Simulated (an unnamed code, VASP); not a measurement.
# Cross-check of Si32HO64 (start site: H_i (bond centre, by O)) between VASP and the unnamed code

One calculation is typed for both programs; each brings its own data sets. How far apart do they land? The cell is taken from a series of runs on this material, whose earlier steps may have relaxed, scaled, displaced or heated it; both programs get it as it stands.

Calculated with the unnamed code; plane waves, with VASP 6.6.1 beside it; r2SCAN.

## 1. The starting structure

The cell holds 97 atoms: 32 Si, 64 O and 1 H. Its edges and angles: a = 9.926 Å, b = 9.926 Å, c = 11.836 Å, α = 53.4°, β = 53.4°, γ = 73.2°. It derives from SiO2 (SiO2 (P4_2/mnm)). Nearest the centre at fractional (0.639, 0.736, 0.312): O85 at 0.89 Å, Si26 at 0.98 Å, H97 at 1.48 Å, O87 at 1.85 Å, O84 at 1.99 Å, O82 at 2.01 Å, O86 at 2.07 Å, Si29 at 2.15 Å.

## 2. The unnamed code: single point, r2SCAN

The unnamed code runs on its PAW soft_1 files.

A single point takes one fixed geometry, so differences don't come from the geometry; what else differs is listed under the comparison.

input.yaml

```yaml
crystal:
  checkpoint: "../qp1.relax.run"
  host: checkpoint
basis:
  ecutwfc: 500
  xc_grid: 2
hamiltonian:
  xc: r2scan
  pseudopotentials: { kind: paw, paw: { folder: soft_1 } }
kpoints:
  mp_grid: { grid: [2, 2, 2], shift: [0.5, 0.5, 0.5] }
scf:
  occupations: { method: fermi_dirac, width: 0.01 }
  max_iter: 60
output:
  forces: true
  eigenvalues: true
  charged_corrections: { defect_position: [0.63901, 0.73599, 0.3125] }
checkpoint:
  read: "../qp1.relax.run"
  write: "../qp1.point_neutral.run"
  compress: false
  write_wavefunctions: false
  write_every: 100000
magnetization:
  spin_polarized: true
  initial_magnetization: 1
  spin_locking: { lock_magnetization: hard }
```

Started as:

```sh
> dft run input.yaml --threads 8 --pin off --max-ram 22609MiB --backend cpu --events-out ev --progress --plain --runs-dir out
```

Numbers of over 12 decimals in the logs are rounded to 6 here.

Log:

```text
Warning: This run holds its total moment fixed (magnetization.spin_locking.lock_magnetization: hard) and mixes its density by anderson or broyden (scf.mixing.algorithm, typed or taken by auto). Slabs with a fixed moment have converged under broyden above another state at the same moment, at the default mixing steps and at smaller ones, and under scf.lower_state_search: standard, light or off a state that such a mixer [...]
checkpoint.read: neither the saved density nor the saved orbitals are used: the state is of another total charge, and does not settle where this run's electrons and spins go. The run starts from its atoms. Which states do: the manual's quickstart, A charge series.
crystal.checkpoint: the structure is that of <dir>, a `relax` run, at its step 16: its result, under r2scan at a charge of 1 e; 97 atoms read, 0 with a starting moment; this deck's charge is 0 e; no density is read with it (checkpoint.read); crystal.structure_sha256 for this input is
Engine: dft, aarch64-unknown-linux-gnu
Pseudopotentials: kind: paw
Pseudopotential: Si, paw, valence charge 4, recommended cutoff 500 eV (meta_gga), soft_1/Si.paw
Pseudopotential: O, paw, valence charge 6, recommended cutoff 500 eV (meta_gga), soft_1/O.paw
Pseudopotential: H, paw, valence charge 1, recommended cutoff 500 eV (meta_gga), soft_1/H.paw
Functional definition: r2SCAN
  parameter k0 = 0.174
  parameter k1 = 0.065
  parameter a1 = 4.9479
  exchange = r2scan_x(k0 = k0, k1 = k1, a1 = a1)
  correlation = r2scan_c
Crystal: 97 atoms, lattice volume = 747.688 Å³
Basis set: ecut = 500 eV, 18959 PW (Γ), exchange–correlation on 150×150×180 points (8 copies of the dense FFT grid, shifted against one another)
Bands: 354, of which v1, the nominal top of the filled ones, is band 257 counted from 1 (256 counted from 0)
Symmetry: 1 space group operations
Space group: P1 (ITA 1), of the structure as read, at distance tolerance 9.1e-5 Å
Magnetic group: BNS 1.1 (UNI 1), of the structure as read, at distance tolerance 9.1e-5 Å
k-points: 4 of 8 (time reversal used)
Non-local potential: Si, projectors of the file, l = 0: 2, l = 1: 2, l = 2: 1
Non-local potential: O, projectors of the file, l = 0: 2, l = 1: 2, l = 2: 1
Non-local potential: H, projectors of the file, l = 0: 2, l = 1: 1
PAW form: soft (Blöchl's): semilocal exchange-correlation on the pseudo side does not see the compensation charge
PAW frozen core: Si, regenerated for the run's functional (the file was generated under x = pbe(κ = 0.804, μ = 0.219515), c = pbe(β = 0.066725))
PAW frozen core: O, regenerated for the run's functional (the file was generated under x = pbe(κ = 0.804, μ = 0.219515), c = pbe(β = 0.066725))
PAW one-centre angular grid: Si, 302 points (default); XC on 160 Gauss nodes
PAW one-centre angular grid: O, 302 points (default); XC on 160 Gauss nodes
PAW one-centre angular grid: H, 302 points (default); XC on 160 Gauss nodes
Initial density: superposition of atomic densities (chi_scale 0.1, normalization cell, long waves kept (reshape's long-wave potential 0.02 eV rms))
Starting moments: Σ|m| = 1 μB on 97 of 97 sites
Initial wavefunctions: pseudopotential atomic-orbital guess
Functional: x = r2scan, c = r2scan; τ floored in thin density (d = 2e-4 eV/Å³)
SCF iter   1: F=—  HF=-56976.749041 eV  |F-HF|=—  |Δ(HF+E_count)|=         —  Δρ=7.40e-2 (↑7.35e-2 ↓7.40e-2)  dr2=1.34e2  dr2_τ=4.49e0  dr2_m=2.63e-3  M=1.000 μB ∫|m|=1.002 μB  β_m=1.20  ethr=3.10e-3  ⟨swp⟩=7.2  Hψ=14142  notcnv=0  defer=296
preconditioner: auto → Resta (q_TF=auto, 2.562 Å⁻¹)  ε∞=3.2  [insulator: Δε(μ)=0.358 eV  Ē_g=20.669 eV  σ=0.010 eV  W_gap=1.00  n_scr=200 (ndim 8)  ℏωp=30.5 eV  f_vac=0.000  D(μ)=0.00/eV (n_scr^D=0)  ε∞_Penn≈3.2]
spin=Collinear: Resta preconditioning applied to the charge; magnetization (m = ρ↑ − ρ↓) channel mixes plain (no charge-response kernel on spin).
SCF iter   2: F=—  HF=-56958.926343 eV  |F-HF|=—  |Δ(HF+E_count)|=    1.78e1  Δρ=3.99e-2 (↑3.99e-2 ↓3.99e-2)  dr2=3.92e1  dr2_τ=4.27e-1  dr2_m=8.46e-5  M=1.000 μB ∫|m|=1.044 μB  β_m=1.20  ethr=3.10e-3  ⟨swp⟩=3.0  Hψ=5364  notcnv=0  defer=726  κ⁻¹=1.0e0(r=1)
SCF iter   3: F=—  HF=-56957.758224 eV  |F-HF|=—  |Δ(HF+E_count)|=    1.17e0  Δρ=1.88e-2 (↑1.87e-2 ↓1.88e-2)  dr2=4.50e0  dr2_τ=9.34e-2  dr2_m=5.51e-5  M=1.000 μB ∫|m|=1.064 μB  β_m=1.20  ethr=3.10e-3  ⟨swp⟩=4.6  Hψ=4661  notcnv=0  defer=724  κ⁻¹=5.6e-2(r=2)
[...]
k-point 2 ↑: bands = [... 253 lower, 9.3837, 9.5265, 9.7625, 17.3271, 18.0048, 18.2645, 18.3430, 18.4982, ... 93 higher]
  k-point 3 ↓: bands = [... 253 lower, 9.4284, 9.5343, 9.7924, 17.3908, 18.0431, 18.3464, 18.4025, 18.5879, ... 93 higher]
```

Elapsed: 3.3 min, on 8 threads of Arm Neoverse V2, shared host; peak memory 11 GiB.

Reading the cycles: dr2 is the Hartree energy of the density residual (eV), the measure of convergence; HF is the Harris–Foulkes estimate of the energy, which meets the free energy F at convergence.

## 3. VASP: single point, r2SCAN

The same cell, functional, mesh and smearing now go to VASP, with its own data sets.

Lines of VASP's logs that name or quote its potential files are left out.

INCAR

```
SYSTEM = Si32HO64
PREC = Accurate
ENCUT = 580
EDIFF = 1E-06
NELM = 200
ISMEAR = -1
SIGMA = 0.01
LREAL = Auto
ALGO = Normal
METAGGA = R2SCAN
LASPH = .TRUE.
NBANDS = 324
ISPIN = 2
MAGMOM = 0.01 0.01 0.01 0.01 0.01 0.01 0.01 0.01 0.01 0.01 0.01 0.02 0.01 0.01 0.01 0.01 0.01 0.01 0.01 0.01 0.01 0.01 0.01 0.01 0.01 0.01 0.01 0.01 0.01 0.01 0.01 0.01 0 0 0 0 0 0 0 0 0 0 0 0 0.01 0.01 0 0.01 0 0.01 0 0 0 0 0 0 0.01 0 0.01 0.01 0.01 0.01 0.01 0.01 0.01 0 0.01 0.01 0.01 0 0.01 0 0 0.01 0 0 0 0 0 0 0.01 0.01 0.01 0.01 0.01 0.01 0.01 0.01 0.01 0 0.01 0.01 0 0 0 0 0
LORBIT = 11
LWAVE = .FALSE.
LCHARG = .FALSE.
ISIF = 2
ISYM = 0
NUPDOWN = 1
GGA_COMPAT = .FALSE.
LMIXTAU = .TRUE.
```

POSCAR

```
Si32HO64
1.0
    0.0000000000      8.3695907132      5.3368094992
    8.3695907132      0.0000000000      5.3368094992
    8.3695907132      8.3695907132      0.0000000000
Si O H
32 64 1
Direct
    0.0020821931      0.0012738461      0.9976598898
    0.2495597751      0.2541155945      0.2473331738
[... 8 atom lines left out ...]
    0.1280809565      0.6238737056      0.1229865645
    0.3611166205      0.8897057478      0.3705033319
[... 2 atom lines left out ...]
    0.1258980247      0.6247449472      0.6237797076
[... 1 atom line left out ...]
    0.5004743423      0.9997848676      0.9977849709
[... 1 atom line left out ...]
    0.6260669121      0.1249327954      0.1235968164
    0.8770984528      0.3737273676      0.3737658074
    0.5004430686      0.0011741340      0.4988856293
[... 4 atom lines left out ...]
    0.7624936512      0.7484957584      0.2428035272
    0.6261035291      0.6247079703      0.1238561046
    0.8764838957      0.8751993682      0.3734548956
    0.5023264327      0.4883540062      0.5029558250
[... 1 atom line left out ...]
    0.6309185243      0.6198942768      0.6267472517
    0.8758376541      0.8756024464      0.8736942931
    0.0010876893      0.9997338697      0.1518134987
[... 9 atom lines left out ...]
    0.0006002633      0.0001673718      0.8458209235
[... 2 atom lines left out ...]
    0.2811464272      0.4711590446      0.6237233533
[... 1 atom line left out ...]
    0.4725259243      0.2734536240      0.6255040754
    0.0015909407      0.5000103970      0.1515005534
    0.2517586786      0.7514988298      0.4006484168
    0.0009334208      0.5004334324      0.3453540061
[... 4 atom lines left out ...]
    0.4728582099      0.7779567468      0.1238499328
[... 3 atom lines left out ...]
    0.2497852510      0.7536550285      0.5930410691
[... 3 atom lines left out ...]
    0.4742348877      0.7765859224      0.6180836039
    0.4993081446      0.9990950833      0.1530711383
    0.7508293009      0.2492486488      0.4022684955
    0.4971571202      0.0010348063      0.3456605614
    0.7505153762      0.2494626324      0.0960446392
[... 1 atom line left out ...]
    0.7787921413      0.4720075166      0.1243140199
    0.7218360247      0.0274082235      0.3733211860
[... 2 atom lines left out ...]
    0.7510874525      0.2488251216      0.9025140521
[... 1 atom line left out ...]
    0.7503789123      0.2498708830      0.5959128774
[... 1 atom line left out ...]
    0.7802220819      0.4705949069      0.6247120534
    0.7223483387      0.0272117409      0.8747310882
[... 2 atom lines left out ...]
    0.7533507338      0.7472252402      0.4016091435
    0.5008271333      0.5023723565      0.3466739522
    0.7484455609      0.7499469594      0.0990912392
    0.5278464571      0.7230701565      0.3851069978
    0.7796618583      0.9696766327      0.1252059314
    0.7226652768      0.5281601564      0.3731428766
    0.9773847902      0.7782911124      0.1206670205
    0.5036005334      0.4974875246      0.6513339131
    0.7512565952      0.7497267089      0.9029154544
[... 1 atom line left out ...]
    0.7510959865      0.7496817018      0.5957937587
[... 4 atom lines left out ...]
    0.5152377766      0.7357802490      0.4677649424
```

KPOINTS

```
Points of the shifted mesh
8
Reciprocal
 0.2500000000  0.2500000000  0.2500000000 1
 0.2500000000  0.2500000000  0.7500000000 1
 0.2500000000  0.7500000000  0.2500000000 1
 0.2500000000  0.7500000000  0.7500000000 1
 0.7500000000  0.2500000000  0.2500000000 1
 0.7500000000  0.2500000000  0.7500000000 1
 0.7500000000  0.7500000000  0.2500000000 1
 0.7500000000  0.7500000000  0.7500000000 1
```

The projector-augmented-wave data sets are Si, O and H (PBE family, release 64).

Started as:

```sh
> export OMP_NUM_THREADS=3
> mpirun -np 1 vasp_std
```

Log:

```text
[banner, memory and clock lines left out]
running    1 mpi-ranks, on    1 nodes
[...]
Offloading initialized ...    1 GPUs detected
[...]
|                                                                             |
|               ----> ADVICE to this user running VASP <----                  |
|                                                                             |
|     You enforced a specific xc type in the INCAR file but a different       |
|     [... a line on the potential file left out ...]
|     I HOPE YOU KNOW WHAT YOU ARE DOING!                                     |
|                                                                             |

 LDA part: xc-table for (None), standard interpolation
 POSCAR, INCAR and KPOINTS ok, starting setup
[...]
entering main loop
       N       E                     dE             d eps       ncg     rms          rms(c)
DAV:   1     0.286501246472E+04    0.28650E+04   -0.31515E+05 10368   0.174E+03
DAV:   2    -0.963782519148E+03   -0.38288E+04   -0.37397E+04 12128   0.375E+02
DAV:   3    -0.116130519786E+04   -0.19752E+03   -0.19561E+03 12504   0.858E+01
DAV:   4    -0.116396876798E+04   -0.26636E+01   -0.26449E+01 12256   0.106E+01
[...]
DAV:  14    -0.937703149288E+03   -0.19518E-04   -0.43136E-05 11616   0.130E-02    0.191E-02
DAV:  15    -0.937703148328E+03    0.95993E-06   -0.11117E-05 11696   0.849E-03    0.121E-02
DAV:  16    -0.937703148713E+03   -0.38496E-06   -0.22709E-06  8024   0.308E-03
   1 F= -.93770315E+03 E0= -.93770315E+03  d E =-.244601E-08  mag=     1.0000
```

OUTCAR, selected parts (step 3):

```text
  FREE ENERGIE OF THE ION-ELECTRON SYSTEM (eV)
  ---------------------------------------------------
  free  energy   TOTEN  =      -937.7031487133 eV

  energy  without entropy=     -937.7031487108  energy(sigma->0) =     -937.70314871

 magnetization (x)
# of ion       s       p       d       tot
------------------------------------------
    1        0.013   0.002   0.000   0.014
    2        0.010   0.001   0.000   0.011
    3        0.012   0.001   0.000   0.013
    4        0.014   0.002   0.000   0.016
    5        0.010   0.001   0.000   0.011
    6        0.013   0.002   0.000   0.015
    7        0.012   0.002   0.000   0.014
    8        0.014   0.002   0.000   0.016
    9        0.011   0.001   0.000   0.012
   10        0.011   0.002   0.000   0.013
   11        0.011   0.001   0.000   0.012
   12        0.026   0.006   0.000   0.033
   13        0.011   0.001   0.000   0.012
[...]
--------------------------------------------------
tot          0.700   0.099   0.000   0.799

[... 2 further parts left out ...]
[key lines of the parts left out:]
E-fermi :   8.0018
```

The run ends at a pressure of 5.11 GPa, with forces up to 0.38 eV/Å.

## 4. Comparison

Known differences besides the potentials themselves: VASP starts from the moments at which the unnamed code ended; VASP keeps PBE cores, the unnamed code makes them for the functional; the cutoff is 500 eV in the unnamed code and 580 eV in VASP (PREC = Accurate, projectors in real space). Total energies have different zeros and are not compared.

Both answers:

```tsv
quantity	unnamed code	VASP	difference
total moment, fixed by the input (μB)	1.00	1.00	0.00
```

Forces on 10 of the 97 atoms, those with the largest forces and the largest differences (eV/Å; atoms numbered as in POSCAR):

```tsv
atom	unnamed code x, y, z	VASP x, y, z
Si26	0.035, -0.007, -0.073	0.033, -0.031, -0.108
O48	-0.129, 0.120, -0.080	-0.156, 0.149, -0.094
O50	-0.133, -0.194, -0.101	-0.154, -0.216, -0.112
O60	0.181, 0.092, -0.149	0.198, 0.119, -0.150
O65	-0.137, -0.198, 0.115	-0.158, -0.221, 0.128
O67	0.177, 0.087, 0.148	0.195, 0.115, 0.148
O85	0.086, -0.096, 0.004	0.017, -0.133, 0.003
O87	-0.255, 0.235, 0.004	-0.279, 0.260, 0.004
O88	-0.131, 0.115, 0.079	-0.157, 0.141, 0.094
H97	-0.039, -0.047, -0.002	0.080, 0.027, -0.002
```

The forces differ by 16 meV/Å r.m.s., which is 21.8 % of the r.m.s. force of 0.075 eV/Å (both taken over all components).

## 5. Outcome

```
r.m.s. force difference (single point, r2SCAN) : 16 meV/Å
```

In words: The r.m.s. force difference is 16 meV/Å (single point, r2SCAN), beyond the 12 meV/Å picked in this series as the mark of a large difference. What causes the difference of the single point, r2SCAN pair stays open here. How closely two codes agree says nothing of how well the functional describes the real material.

[Lines on the potential files, build, host, timing and source positions are cut from VASP's logs without a mark.]

[Logs are printed without paths, hosts, clocks, repeated set-up lines and the standing remarks that a program may print on its own settings, such as how far it seeks lower states.]

[Hosts, paths, dates, database ids (printed as entryN), source tags and the programs' standing remarks are cut or masked in the printed files.]

[VASP runs that did not converge can be left out without a line of their own.]
